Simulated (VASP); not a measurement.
A 71-atom supercell of GaN (wurtzite) holds N vacancy in charge state -2. It is computed twice, with the total moment held at 1 and at 3 μB, each time at a fixed geometry from a PBE relaxation. Level of theory for the energies: HSE06 screened hybrid, VASP's PBE PAW potentials (set 64) (plane waves; VASP 6.6.1). Numerical set-up: PREC = Normal, LREAL = Auto, ISYM = 0, NELECT = 285.0, EDIFF = 1E-5, 400 eV cut-off, 1×1×1 Γ-centred mesh, Gaussian smearing of 0.050 eV, potentials Ga N.

The cell is charged, with a uniform compensating background. The supercell is sampled at Γ alone, which is coarse: total energies, pressure and levels can be off, energies of defects by several tenths of an eV.

**Question.** Which spin state lies lower, and by how much?

**Answer.** The state with 1 μB lies lower, by 0.59 eV.

The cell is a supercell with a defect, built from GaN (wurtzite). The cell's shape and the atoms' positions come from PBE relaxations, and the atoms weren't relaxed further with HSE06.
